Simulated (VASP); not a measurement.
VASP runs on GaN (space group F-43m) share one base input (PBE GGA, plane waves, VASP's PBE PAW potentials (set 64)) and change the settings named in each case.

**POSCAR**
```
GaN
1
    0.0000000000     2.2780630000     2.2780630000
    2.2780630000     0.0000000000     2.2780630000
    2.2780630000     2.2780630000     0.0000000000
Ga N
1 1
Direct
  0.0000000000   0.0000000000   0.0000000000
  0.7500000000   0.7500000000   0.7500000000
```

**INCAR**
```
SYSTEM = GaN
PREC = Accurate
ENCUT = 400
EDIFF = 1E-6
NELM = 100
ALGO = Normal
LREAL = .FALSE.
LASPH = .TRUE.
ISMEAR = 0
SIGMA = 0.01
GGA = PE
LMAXMIX = 4
LWAVE = .FALSE.
LCHARG = .FALSE.
ISIF = 2
```

File KPOINTS:
```
Automatic mesh
0
Gamma
6 6 6
0 0 0
```

POTCAR, in this order: Ga_d N (PBE.64 set). Program: vasp_std.

```json
[
 {"change": "base run", "E(σ→0) (eV/atom)": "-6.0756", "pressure (GPa)": "-4.11"},
 {"change": "GGA = PS", "E(σ→0) (eV/atom)": "-6.5502", "pressure (GPa)": "(withheld)"},
 {"change": "GGA_COMPAT = .FALSE., LNONCOLLINEAR = .TRUE., LSORBIT = .TRUE., MAGMOM = 0.0 0.0 0.0 0.0 0.0 0.0, program vasp_ncl", "E(σ→0) (eV/atom)": "-6.0783", "pressure (GPa)": "-4.30"},
 {"change": "KPOINTS 1×1×1 Γ-centred mesh", "E(σ→0) (eV/atom)": "2.0146", "pressure (GPa)": "47.46"}
]
```

**Question.** Complete the blanks.

**Answer.** 
- GGA = PS, pressure (GPa): -10.21

Energies of different potentials or functionals have different zeros.  At 400 eV the pressure can carry a Pulay error.

Left out are runs that ran out of time, are held back, or changed the cell or the kind of run, fixed moments of cells without a moment, rows past the twelfth, gaps on odd meshes, pressures of charged cells and columns that move by less than the noise.

The structure comes from a computed database's GaN entry; how it stands against other phases isn't given here. The cell was not relaxed at this level, its lattice was scaled by up to 2.5 %.
